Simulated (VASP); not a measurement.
# HoN (Fm-3m) in VASP: a series of runs

Runs on HoN. Level: LDA+U. Tasks: single point.

Everything below comes from runs of VASP 6.6.1. Logs are shortened: lines on timing, memory, paths and dates and some standing lists are left out, and cuts for length are marked.

### Step 1. The cell of the first run

It takes space group Fm-3m (No. 225, cubic). Conventional cell: a = 4.870 Å, b = 4.870 Å, c = 4.870 Å, α = 90.00°, β = 90.00°, γ = 90.00°. Ho (site symmetry m-3m) has 6 N at 2.44 Å within 3.2 Å. Within 3.2 Å of N (site symmetry m-3m) lie 6 Ho at 2.44 Å.

### Step 2. Single point, LDA+U, collinear spin, ferromagnetic start

INCAR reads:

```
SYSTEM = HoN
  PREC = Accurate
  ENCUT = 600
  EDIFF = 1E-6
  ISMEAR = 0
  SIGMA = 0.05
  LREAL = .FALSE.
  LASPH = .TRUE.
  NELM = 200
  ALGO = Normal
  ISIF = 2
  LWAVE = .FALSE.
  LCHARG = .FALSE.
  ISPIN = 2
  MAGMOM = 4.43 0.18
  LORBIT = 11
  NUPDOWN = 4.4
  LMAXMIX = 6
  LDAU = .TRUE.
  LDAUTYPE = 2
  LDAUL = 3 -1
  LDAUU = 8 0
  LDAUJ = 0 0
  LDAUPRINT = 1
  GGA = CA
  NBANDS = 24
  GGA_COMPAT = .FALSE.
```

KPOINTS reads:

```
regular mesh
0
G
  7 7 7
  0 0 0
```

POSCAR reads:

```
HoN
1.0
    0.0000000000      2.4350020900      2.4350020900
    2.4350020900      0.0000000000      2.4350020900
    2.4350020900      2.4350020900      0.0000000000
Ho N
1 1
Direct
    0.5000000000      0.5000000000      0.5000000000
    0.0000000000      0.0000000000      0.0000000000
```

Potentials or basis: VASP PAW PBE potentials, release 64 (Ho, N).

Command:

```
$ cat potpaw_PBE.64/Ho/POTCAR potpaw_PBE.64/N/POTCAR > POTCAR
$ mpirun -np 1 vasp_std > vasp.out
```

OUTCAR:

```text
SYSTEM = HoN
   PREC = Accurate
   ENCUT = 600
   EDIFF = 1E-6
   ISMEAR = 0
   LREAL = .FALSE.
   LASPH = .TRUE.
   NELM = 200
   ISIF = 2
   ISPIN = 2
   LORBIT = 11
   NUPDOWN = 4.4
   GGA = CA

 ion  position               nearest neighbor table
   1  0.500  0.500  0.500-   2 2.44   2 2.44   2 2.44   2 2.44   2 2.44   2 2.44
   2  0.000  0.000  0.000-   1 2.44   1 2.44   1 2.44   1 2.44   1 2.44   1 2.44

  LATTYP: Found a face centered cubic cell.
 ALAT       =     4.8700041800

  Lattice vectors:

 A1 = (   0.0000000000,   2.4350020900,   2.4350020900)
 A2 = (   2.4350020900,   0.0000000000,   2.4350020900)
 A3 = (   2.4350020900,   2.4350020900,   0.0000000000)

Analysis of symmetry for initial positions (statically):
=====================================================================
 Subroutine PRICEL returns:
 Original cell was already a primitive cell.

 Routine SETGRP: Setting up the symmetry group for a
 face centered cubic supercell.

 Subroutine GETGRP returns: Found 48 space group operations
 (whereof 48 operations were pure point group operations)
 out of a pool of 48 trial point group operations.

The static configuration has the point symmetry O_h .

Analysis of symmetry for dynamics (positions and initial velocities):
=====================================================================
 Subroutine PRICEL returns:
 Original cell was already a primitive cell.

 Routine SETGRP: Setting up the symmetry group for a
 face centered cubic supercell.

 Subroutine GETGRP returns: Found 48 space group operations
 (whereof 48 operations were pure point group operations)
 out of a pool of 48 trial point group operations.

The dynamic configuration has the point symmetry O_h .

Analysis of structural, dynamic, and magnetic symmetry:
=====================================================================
 Subroutine PRICEL returns:
 Original cell was already a primitive cell.

 Routine SETGRP: Setting up the symmetry group for a
 face centered cubic supercell.

 Subroutine GETGRP returns: Found 48 space group operations
 (whereof 48 operations were pure point group operations)
 out of a pool of 48 trial point group operations.

The overall configuration has the point symmetry O_h .

 Subroutine INISYM returns: Found 48 space group operations
 (whereof 48 operations are pure point group operations),
 and found     1 'primitive' translations

----------------------------------------------------------------------------------------

                                     Primitive cell

  volume of cell :      28.8754

  direct lattice vectors                    reciprocal lattice vectors
     0.000000000  2.435002090  2.435002090    -0.205338633  0.205338633  0.205338633
     2.435002090  0.000000000  2.435002090     0.205338633 -0.205338633  0.205338633
     2.435002090  2.435002090  0.000000000     0.205338633  0.205338633 -0.205338633

  length of vectors
[... 117 lines left out ...]
   NGX = 13   NGY = 13   NGZ = 13

atom =   1  type =  1  l = 3

 onsite density matrix

spin component  1

  0.9961 -0.0000  0.0014  0.0000 -0.0000 -0.0000 -0.0000
 -0.0000  0.9916  0.0000  0.0000 -0.0000  0.0000  0.0000
  0.0014  0.0000  0.9953  0.0000  0.0000 -0.0000 -0.0000
  0.0000  0.0000  0.0000  0.9972  0.0000  0.0000 -0.0000
 -0.0000 -0.0000  0.0000  0.0000  0.9953  0.0000 -0.0014
 -0.0000  0.0000 -0.0000  0.0000  0.0000  0.9942  0.0000
 -0.0000  0.0000 -0.0000 -0.0000 -0.0014  0.0000  0.9961

spin component  2

  0.4664  0.0000  0.3593  0.0000  0.0000  0.0000 -0.0000
  0.0000  0.9855  0.0000 -0.0000  0.0000 -0.0000 -0.0000
  0.3593  0.0000  0.2809  0.0000  0.0000  0.0000  0.0000
  0.0000 -0.0000  0.0000  0.7447  0.0000 -0.0000 -0.0000
  0.0000  0.0000  0.0000  0.0000  0.2809 -0.0000 -0.3593
  0.0000 -0.0000  0.0000 -0.0000 -0.0000  0.0025 -0.0000
 -0.0000 -0.0000  0.0000 -0.0000 -0.3593 -0.0000  0.4664

 occupancies and eigenvectors

  o =  0.0025  v =  0.0000  0.0000  0.0000  0.0000  0.0000  0.0000  0.0000 -0.0021 -0.0000  0.0027 -0.0000 -0.7906  0.0002 -0.6124      0.0000  0.0000  0.0000  0.0000  0.0000  0.0000  0.0000  0.0000  0.0000  0.0000  0.0000  0.0000  0.0000  0.0000
  o =  0.0025  v =  0.0000  0.0000  0.0000  0.0000  0.0000  0.0000  0.0000 -0.6124  0.0000  0.7906 -0.0000  0.0027  0.0000  0.0021      0.0000  0.0000  0.0000  0.0000  0.0000  0.0000  0.0000  0.0000  0.0000  0.0000  0.0000  0.0000  0.0000  0.0000
  o =  0.0025  v =  0.0000  0.0000  0.0000  0.0000  0.0000  0.0000  0.0000 -0.0000  0.0000  0.0000 -0.0000 -0.0002 -1.0000 -0.0001      0.0000  0.0000  0.0000  0.0000  0.0000  0.0000  0.0000  0.0000  0.0000  0.0000  0.0000  0.0000  0.0000  0.0000
  o =  0.7447  v =  0.0000  0.0000  0.0000  0.0000  0.0000  0.0000  0.0000  0.0000 -0.0000  0.0000 -1.0000  0.0002  0.0000 -0.0002      0.0000  0.0000  0.0000  0.0000  0.0000  0.0000  0.0000  0.0000  0.0000  0.0000  0.0000  0.0000  0.0000  0.0000
  o =  0.7447  v =  0.0000  0.0000  0.0000  0.0000  0.0000  0.0000  0.0000 -0.0002 -0.0000 -0.0001  0.0003  0.6124  0.0000 -0.7906      0.0000  0.0000  0.0000  0.0000  0.0000  0.0000  0.0000  0.0000  0.0000  0.0000  0.0000  0.0000  0.0000  0.0000
  o =  0.7447  v =  0.0000  0.0000  0.0000  0.0000  0.0000  0.0000  0.0000  0.7906  0.0000  0.6124  0.0000  0.0001  0.0000 -0.0002      0.0000  0.0000  0.0000  0.0000  0.0000  0.0000  0.0000  0.0000  0.0000  0.0000  0.0000  0.0000  0.0000  0.0000
  o =  0.9855  v =  0.0000  0.0000  0.0000  0.0000  0.0000  0.0000  0.0000 -0.0000  1.0000 -0.0000 -0.0000 -0.0000  0.0000 -0.0000      0.0000  0.0000  0.0000  0.0000  0.0000  0.0000  0.0000  0.0000  0.0000  0.0000  0.0000  0.0000  0.0000  0.0000
  o =  0.9916  v =  0.0000  1.0000  0.0000  0.0000 -0.0000 -0.0000 -0.0000  0.0000  0.0000  0.0000  0.0000  0.0000  0.0000  0.0000      0.0000  0.0000  0.0000  0.0000  0.0000  0.0000  0.0000  0.0000  0.0000  0.0000  0.0000  0.0000  0.0000  0.0000
  o =  0.9942  v =  0.0000 -0.0000 -0.0000  0.0000  0.0007 -1.0000  0.0005  0.0000  0.0000  0.0000  0.0000  0.0000  0.0000  0.0000      0.0000  0.0000  0.0000  0.0000  0.0000  0.0000  0.0000  0.0000  0.0000  0.0000  0.0000  0.0000  0.0000  0.0000
  o =  0.9942  v =  0.6124  0.0000 -0.7906 -0.0000  0.0000  0.0000  0.0000  0.0000  0.0000  0.0000  0.0000  0.0000  0.0000  0.0000      0.0000  0.0000  0.0000  0.0000  0.0000  0.0000  0.0000  0.0000  0.0000  0.0000  0.0000  0.0000  0.0000  0.0000
  o =  0.9942  v =  0.0000  0.0000  0.0000  0.0000  0.7906  0.0009  0.6124  0.0000  0.0000  0.0000  0.0000  0.0000  0.0000  0.0000      0.0000  0.0000  0.0000  0.0000  0.0000  0.0000  0.0000  0.0000  0.0000  0.0000  0.0000  0.0000  0.0000  0.0000
  o =  0.9972  v =  0.0000 -0.0000 -0.0000  0.9999 -0.0101  0.0000  0.0130  0.0000  0.0000  0.0000  0.0000  0.0000  0.0000  0.0000      0.0000  0.0000  0.0000  0.0000  0.0000  0.0000  0.0000  0.0000  0.0000  0.0000  0.0000  0.0000  0.0000  0.0000
  o =  0.9972  v = -0.7906  0.0000 -0.6124 -0.0000  0.0000  0.0000  0.0000  0.0000  0.0000  0.0000  0.0000  0.0000  0.0000  0.0000      0.0000  0.0000  0.0000  0.0000  0.0000  0.0000  0.0000  0.0000  0.0000  0.0000  0.0000  0.0000  0.0000  0.0000
  o =  0.9972  v =  0.0000  0.0000 -0.0000  0.0164  0.6123 -0.0000 -0.7905  0.0000  0.0000  0.0000  0.0000  0.0000  0.0000  0.0000      0.0000  0.0000  0.0000  0.0000  0.0000  0.0000  0.0000  0.0000  0.0000  0.0000  0.0000  0.0000  0.0000  0.0000

 number of electron      26.0000004 magnetization       4.4000011

 Free energy of the ion-electron system (eV)
  ---------------------------------------------------
  ext. energy  EPLUGINS =         0.00000000
  ---------------------------------------------------
  free energy    TOTEN  =       -15.79081004 eV

  energy without entropy =      -15.78718981  energy(sigma->0) =      -15.78899993

 E-fermi :   2.3929     XC(G=0): -12.3419

 val. band max:        5.0473973977   @ k =  -0.4286   0.4286   0.1429
 cond. band min:       2.4230400825   @ k =   0.2857   0.0000   0.0000
 fundamental gap:     -2.6243573152
 Fermi energy:         5.0853287743

 spin component 1

 k-point     1 :       0.0000    0.0000    0.0000
  band No.  band energies     occupation
      1     -43.4187      1.00000
      2     -18.1482      1.00000
      3     -18.1482      1.00000
      4     -18.1482      1.00000
      5     -10.3228      1.00000
      6      -2.7766      1.00000
[... 529 lines left out ...]
     23      17.3750      0.00000
     24      19.9001      0.00000
 Fermi energy:         2.3929052234

 spin component 2

 k-point     1 :       0.0000    0.0000    0.0000
  band No.  band energies     occupation
      1     -41.8698      1.00000
      2     -16.9776      1.00000
      3     -16.9776      1.00000
      4     -16.9776      1.00000
      5      -9.8405      1.00000
      6      -0.0886      1.00000
[... 529 lines left out ...]
     23      18.1404      0.00000
     24      20.7153      0.00000

------------------------ aborting loop because EDIFF is reached ----------------------------------------

  FORCE on cell =-STRESS in cart. coord.  units (eV):
  Direction    XX          YY          ZZ          XY          YZ          ZX
  --------------------------------------------------------------------------------------
  -------------------------------------------------------------------------------------
  Total       -1.3889686     -1.3889686     -1.3889686      0.0000000     -0.0000000     -0.0000000
  in kB      -77.0681621    -77.0681621    -77.0681621      0.0000000     -0.0000000     -0.0000000
  external PRESSURE =     -77.0681621 kB  Pullay stress =       0.0000000 kB

 VOLUME and BASIS-vectors are now :
 -----------------------------------------------------------------------------
  energy-cutoff  :      600.00
  volume of cell :       28.88
      direct lattice vectors                 reciprocal lattice vectors
     0.000000000  2.435002090  2.435002090    -0.205338633  0.205338633  0.205338633
     2.435002090  0.000000000  2.435002090     0.205338633 -0.205338633  0.205338633
     2.435002090  2.435002090  0.000000000     0.205338633  0.205338633 -0.205338633

 POSITION                                       TOTAL-FORCE (eV/Angst)
 -----------------------------------------------------------------------------------
      2.43500      2.43500      2.43500         0.000000      0.000000      0.000000
      0.00000      0.00000      0.00000        -0.000000     -0.000000     -0.000000
 -----------------------------------------------------------------------------------
    total drift:                                0.000000      0.000000      0.000000

  FREE ENERGIE OF THE ION-ELECTRON SYSTEM (eV)
  ---------------------------------------------------
  free  energy   TOTEN  =       -15.7908100437 eV

  energy  without entropy=      -15.7871898111  energy(sigma->0) =      -15.78899993

 total charge

# of ion       s       p       d       f       tot
--------------------------------------------------
    1        2.068   5.778   0.559  10.184  18.588
    2        1.237   2.353   0.000   0.000   3.589
--------------------------------------------------
tot          3.305   8.131   0.559  10.184  22.178

 magnetization (x)

# of ion       s       p       d       f       tot
--------------------------------------------------
    1        0.002  -0.012   0.110   3.736   3.836
    2        0.005   0.241   0.000   0.000   0.246
--------------------------------------------------
tot          0.007   0.229   0.110   3.736   4.082
```

It took 75 s on 1 thread of Intel Xeon 8481C, shared host; peak memory 0.18 GiB.

Results:

- Free energy: -15.7908 eV
- Pressure: -7.7 GPa
- Net moment: 4.40 μB per cell
- Site moments: Ho +3.84; N +0.25 μB
- Valence electrons inside the program's atomic spheres: Ho 18.59; N 3.59

Eigenvalues of the final occupation matrices:
| site | spin | trace | eigenvalues |
| --- | --- | --- | --- |
| site 1 f | 1 | 6.97 | 0.99 0.99 0.99 0.99 1.00 1.00 1.00 |
| site 1 f | 2 | 3.23 | 0.00 0.00 0.00 0.74 0.74 0.74 0.99 |

Caveat: the magnetic or orbital state may not be the lowest; the cell stands under tension; the PAW data sets were made with another functional, which shifts forces and pressure a little; spin-orbit coupling is left out, which moves the levels of the heavy elements; the total moment is fixed, so each spin has its own Fermi level and the state may be an excited one. The state reached can hang on the start; a lower one may exist.

### Step 3. Single point, LDA+U, collinear spin, zero start

Edit INCAR of step 2 so:

```diff
@@ -12,7 +12,7 @@
   LWAVE = .FALSE.
-  LCHARG = .FALSE.
+  LCHARG = .TRUE.
   ISPIN = 2
-  MAGMOM = 4.43 0.18
+  MAGMOM = 0 0
   LORBIT = 11
-  NUPDOWN = 4.4
+  NUPDOWN = 0.0
   LMAXMIX = 6
@@ -25,2 +25,4 @@
   GGA = CA
+  LELF = .TRUE.
+  LVHAR = .TRUE.
   NBANDS = 24
```

KPOINTS reads:

```
Automatic mesh
0
G
  7 7 7
  0 0 0
```

POSCAR is that of step 2.

Potentials or basis: VASP PAW PBE potentials, release 64 (Ho, N).

Command:

```
$ cat potpaw_PBE.64/Ho/POTCAR potpaw_PBE.64/N/POTCAR > POTCAR
$ mpirun -np 1 vasp_std > vasp.out
```

Run time: 1.8 min. Hardware: 1 thread of Intel Xeon 8481C, shared host; peak memory 0.18 GiB.

The run converged. Its results:

```
Free energy                                           : -9.6434 eV
Pressure                                              : -9.5 GPa
Net moment                                            : 0.00 μB per cell
Valence electrons inside the program's atomic spheres : Ho 18.59; N 3.60
```

Eigenvalues of the final occupation matrices:
| site | spin | trace | eigenvalues |
| --- | --- | --- | --- |
| site 1 f | 1 | 5.12 | 0.39 0.39 0.39 0.99 0.99 0.99 0.99 |
| site 1 f | 2 | 5.12 | 0.39 0.39 0.39 0.99 0.99 0.99 0.99 |

Caveat: the magnetic or orbital state may not be the lowest; the cell stands under tension; the PAW data sets were made with another functional, which shifts forces and pressure a little; spin-orbit coupling is left out, which moves the levels of the heavy elements; the total moment is fixed, so each spin has its own Fermi level.
